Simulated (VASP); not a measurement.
# YSi2 (P6/mmm) in VASP: vibrations by perturbation theory with PBEsol

Aim: the vibrations by perturbation theory of YSi2 with PBEsol.

Program: VASP 6.6.1. These are calculated values, not measurements. Logs are shortened: lines on timing, memory, paths and dates and some standing lists are left out, and cuts for length are marked.

## 1. The cell of the first run

The structure is hexagonal, space group P6/mmm (No. 191). The conventional cell has a = 4.076 Å, b = 4.076 Å, c = 3.882 Å, α = 90.00°, β = 90.00°, γ = 120.00°. Y (site symmetry 6/mmm) has 12 Si at 3.05 Å and 8 Y at 3.88 to 4.08 Å within 4.1 Å. Within 3.1 Å of Si (site symmetry -6m2) lie 3 Si at 2.35 Å and 6 Y at 3.05 Å.

## 2. Vibrations by perturbation theory, PBEsol

Contents of INCAR:

```
PREC = Accurate ; ENCUT = 520
EDIFF = 1E-8 ; ISMEAR = 0
SIGMA = 0.15 ; LREAL = False
LASPH = True ; NELM = 60
ALGO = Normal ; ISIF = 2
LWAVE = False ; LCHARG = True
GGA = PS ; NBANDS = 16
IBRION = 8 ; NSW = 1
```

Contents of KPOINTS:

```
Automatic mesh
0
Gamma
  10 10 10
```

Contents of POSCAR:

```
YSi2
1.0
    4.0758712799      0.0000000000      0.0000000000
   -2.0379356399      3.5298080709      0.0000000000
    0.0000000000      0.0000000000      3.8818128038
Y Si
1 2
Direct
    0.0000000000      0.0000000000      0.0000000000
    0.3333333333      0.6666666667      0.5000000000
    0.6666666667      0.3333333333      0.5000000000
```

Potentials or basis: VASP PAW PBE potentials, release 64 (Y_sv, Si).

Launch:

```console
$ cat potpaw_PBE.64/Y_sv/POTCAR potpaw_PBE.64/Si/POTCAR > POTCAR
$ mpirun -np 1 vasp_std > vasp.out
```

OUTCAR:

```text
PREC = Accurate
   ENCUT = 520
   EDIFF = 1E-8
   ISMEAR = 0
   LREAL = False
   LASPH = True
   NELM = 60
   ISIF = 2
   GGA = PS
   IBRION = 8
   NSW = 1

 ion  position               nearest neighbor table
   1  0.000  0.000  0.000-   2 3.05   3 3.05   2 3.05   3 3.05   2 3.05   2 3.05   3 3.05   3 3.05
                             3 3.05   3 3.05   2 3.05   2 3.05
   2  0.333  0.667  0.500-   3 2.35   3 2.35   3 2.35   1 3.05   1 3.05   1 3.05   1 3.05   1 3.05
                             1 3.05
   3  0.667  0.333  0.500-   2 2.35   2 2.35   2 2.35   1 3.05   1 3.05   1 3.05   1 3.05   1 3.05
                             1 3.05

  LATTYP: Found a hexagonal cell.
 ALAT       =     4.0758712799
 C/A-ratio  =     0.9523884679

  Lattice vectors:

 A1 = (   4.0758712799,   0.0000000000,   0.0000000000)
 A2 = (  -2.0379356399,   3.5298080709,   0.0000000000)
 A3 = (   0.0000000000,   0.0000000000,   3.8818128038)

Analysis of symmetry for initial positions (statically):
=====================================================================
 Subroutine PRICEL returns:
 Original cell was already a primitive cell.

 Routine SETGRP: Setting up the symmetry group for a
 hexagonal supercell.

 Subroutine GETGRP returns: Found 24 space group operations
 (whereof 24 operations were pure point group operations)
 out of a pool of 24 trial point group operations.

The static configuration has the point symmetry D_6h.

Analysis of symmetry for dynamics (positions and initial velocities):
=====================================================================
 Subroutine PRICEL returns:
 Original cell was already a primitive cell.

 Routine SETGRP: Setting up the symmetry group for a
 hexagonal supercell.

 Subroutine GETGRP returns: Found 24 space group operations
 (whereof 24 operations were pure point group operations)
 out of a pool of 24 trial point group operations.

The dynamic configuration has the point symmetry D_6h.

 Subroutine INISYM returns: Found 24 space group operations
 (whereof 24 operations are pure point group operations),
 and found     1 'primitive' translations

----------------------------------------------------------------------------------------

                                     Primitive cell

  volume of cell :      55.8478

  direct lattice vectors                    reciprocal lattice vectors
     4.075871280  0.000000000  0.000000000     0.245346315  0.141650761  0.000000000
    -2.037935640  3.529808071  0.000000000     0.000000000  0.283301522  0.000000000
     0.000000000  0.000000000  3.881812804     0.000000000  0.000000000  0.257611598

  length of vectors
     4.075871280  4.075871280  3.881812804     0.283301522  0.283301522  0.257611598

  position of ions in fractional coordinates (direct lattice)
     0.000000000  0.000000000  0.000000000
     0.333333333  0.666666667  0.500000000
     0.666666667  0.333333333  0.500000000

  ion indices of the primitive-cell ions
   primitive index   ion index
                 1           1
                 2           2
                 3           3

----------------------------------------------------------------------------------------

 KPOINTS: Automatic mesh

Automatic generation of k-mesh.
 Grid dimensions read from file:
 generate k-points for:   10   10   10

 Generating k-lattice:

  Cartesian coordinates                     Fractional coordinates (reciprocal lattice)
[... 99 lines left out ...]

 number of electron      18.9999999 magnetization

 Free energy of the ion-electron system (eV)
  ---------------------------------------------------
  ext. energy  EPLUGINS =         0.00000000
  ---------------------------------------------------
  free energy    TOTEN  =       -20.17976616 eV

  energy without entropy =      -20.15767953  energy(sigma->0) =      -20.16872285

 E-fermi :   7.1684     XC(G=0): -10.7701

 val. band max:        7.1674451111   @ k =   0.1000  -0.0000   0.2000
 cond. band min:       7.1945656030   @ k =   0.1000  -0.0000   0.2000
 fundamental gap:      0.0271204919
 Fermi energy:         7.1684025497

 k-point     1 :       0.0000    0.0000    0.0000
  band No.  band energies     occupation
      1     -35.2613      2.00000
      2     -15.2947      2.00000
      3     -15.2947      2.00000
      4     -15.2856      2.00000
      5      -4.9666      2.00000
      6       3.6718      2.00000
[... 433 lines left out ...]
      3     -15.3429      2.00000
      4     -15.2780      2.00000
      5      -2.6511      2.00000
      6      -1.2554      2.00000
[... 8 lines left out ...]
     15      11.5625      0.00000
     16      13.3504      0.00000

 [... further k-points ...]

------------------------ aborting loop because EDIFF is reached ----------------------------------------

  FORCE on cell =-STRESS in cart. coord.  units (eV):
  Direction    XX          YY          ZZ          XY          YZ          ZX
  --------------------------------------------------------------------------------------
  -------------------------------------------------------------------------------------
  Total       -0.0420139     -0.0420139      0.0123275     -0.0000000      0.0000000     -0.0000000
  in kB       -1.2053071     -1.2053071      0.3536546     -0.0000000      0.0000000     -0.0000000
  external PRESSURE =      -0.6856532 kB  Pullay stress =       0.0000000 kB

 VOLUME and BASIS-vectors are now :
 -----------------------------------------------------------------------------
  energy-cutoff  :      520.00
  volume of cell :       55.85
      direct lattice vectors                 reciprocal lattice vectors
     4.075871280  0.000000000  0.000000000     0.245346315  0.141650761  0.000000000
    -2.037935640  3.529808071  0.000000000     0.000000000  0.283301522  0.000000000
     0.000000000  0.000000000  3.881812804     0.000000000  0.000000000  0.257611598

 POSITION                                       TOTAL-FORCE (eV/Angst)
 -----------------------------------------------------------------------------------
      0.00000      0.00000      0.00000        -0.000000      0.000000      0.000000
     -0.00000      2.35321      1.94091         0.000000     -0.000000      0.000000
      2.03794      1.17660      1.94091        -0.000000      0.000000     -0.000000
 -----------------------------------------------------------------------------------
    total drift:                                0.000000     -0.000000      0.000000

  FREE ENERGIE OF THE ION-ELECTRON SYSTEM (eV)
  ---------------------------------------------------
  free  energy   TOTEN  =       -20.1797661650 eV

  energy  without entropy=      -20.1576795272  energy(sigma->0) =      -20.16872285

[... ionic steps 2 to 3 ...]

--------------------------------------- Ionic step        4  -------------------------------------------

------------------------ aborting loop because EDIFF is reached ----------------------------------------
[... 11 lines left out ...]
[... ionic steps 8 to 8 ...]

--------------------------------------- Ionic step        9  -------------------------------------------

 Free energy of the ion-electron system (eV)
  ---------------------------------------------------
  ---------------------------------------------------
  free energy    TOTEN  =        -0.01956980 eV

  energy without entropy =       -0.01956980

------------------------ aborting loop because EDIFF is reached ----------------------------------------

 INTERNAL STRAIN TENSOR  FOR ION    2  DIRECTION 3   (eV/Angst):
 -----------------------------------------------------------------------------
    -0.01288  0.00000  0.00000
     0.00000 -0.01288 -0.00000
    -0.00000  0.00000  0.02041

 INTERNAL STRAIN TENSOR FOR ION    3 for displacements in x,y,z  (eV/Angst):
          X           Y           Z          XY          YZ          ZX
  --------------------------------------------------------------------------------
  x     0.00000    -0.00000     0.00000     7.74575     0.00000     0.00000
  y     7.74575    -7.74575     0.00000    -0.00000     0.00000     0.00000
  z     0.00000     0.00000     0.00000     0.00000     0.00000    -0.00000

 SECOND DERIVATIVES (NOT SYMMETRIZED)
 ------------------------------------
               1X          1Y          1Z          2X          2Y          2Z          3X          3Y          3Z
  1X    -4.143397   -0.000000    0.000000    2.071698    0.000000    0.000000    2.071698    0.000000    0.000000
  1Y    -0.000000   -4.143397    0.000000    0.000000    2.071698    0.000000    0.000000    2.071698    0.000000
  1Z     0.000000   -0.000000   -9.015423    0.000000   -0.000000    4.507711   -0.000000    0.000000    4.507711
  2X     2.094331    0.000000    0.000000   -9.453651   -0.000000    0.000000    7.359320    0.000000    0.000000
  2Y     0.000000    2.094331    0.000000   -0.000000   -9.453651    0.000000    0.000000    7.359320    0.000000
  2Z     0.000000    0.000000    4.501788   -0.000000   -0.000000   -3.234784   -0.000000   -0.000000   -1.267004
  3X     2.094331    0.000000    0.000000    7.359320    0.000000    0.000000   -9.453651   -0.000000    0.000000
  3Y     0.000000    2.094331    0.000000    0.000000    7.359320    0.000000   -0.000000   -9.453651    0.000000
  3Z     0.000000    0.000000    4.501788   -0.000000   -0.000000   -1.267004   -0.000000   -0.000000   -3.234784

 Eigenvectors and eigenvalues of the dynamical matrix
 ----------------------------------------------------

   1 f  =   12.095832 THz    76.000355 2PiTHz  403.473532 cm-1    50.024320 meV
             X         Y         Z           dx          dy          dz
      0.000000  0.000000  0.000000    -0.000000   -0.000000   -0.000000
     -0.000000  2.353205  1.940906     0.651619    0.274577    0.000000
      2.037936  1.176603  1.940906    -0.651619   -0.274577    0.000000
[... 43 lines left out ...]
   9 f/i=    0.014383 THz     0.090373 2PiTHz    0.479774 cm-1     0.059484 meV
             X         Y         Z           dx          dy          dz
      0.000000  0.000000  0.000000    -0.034097    0.783731   -0.000000
     -0.000000  2.353205  1.940906    -0.019060    0.438108   -0.000000
      2.037936  1.176603  1.940906    -0.019060    0.438108   -0.000000

--------------------------------------------------------------------------------------------------------

 ELASTIC MODULI CONTR FROM IONIC RELAXATION (kBar)
 Direction    XX          YY          ZZ          XY          YZ          ZX
 --------------------------------------------------------------------------------
 XX        -204.7468    204.7468     -0.0000     -0.0000      0.0000     -0.0000
 YY         204.7468   -204.7468      0.0000     -0.0000      0.0000      0.0000
 ZZ          -0.0000      0.0000     -0.0000     -0.0000      0.0000      0.0000
 XY          -0.0000     -0.0000     -0.0000   -204.7468      0.0000      0.0000
 YZ           0.0000      0.0000      0.0000      0.0000      0.0000      0.0000
 ZX          -0.0000      0.0000      0.0000      0.0000      0.0000     -0.0000
 --------------------------------------------------------------------------------
```

It took 8.5 min on 1 thread of Intel Xeon 6975P-C (Granite Rapids), shared host; peak memory 0.81 GiB.

Results:

| Property | Result |
| --- | --- |
| Highest phonon frequency at Γ | 403 cm⁻¹ |

Phonon frequencies in cm⁻¹ (negative: imaginary):
```tsv
q point	frequencies
(0.000, 0.000, 0.000)	0 0 0 138 182 182 267 403 403
```

Caveat: the PAW data sets were made with another functional, which shifts forces and pressure a little.
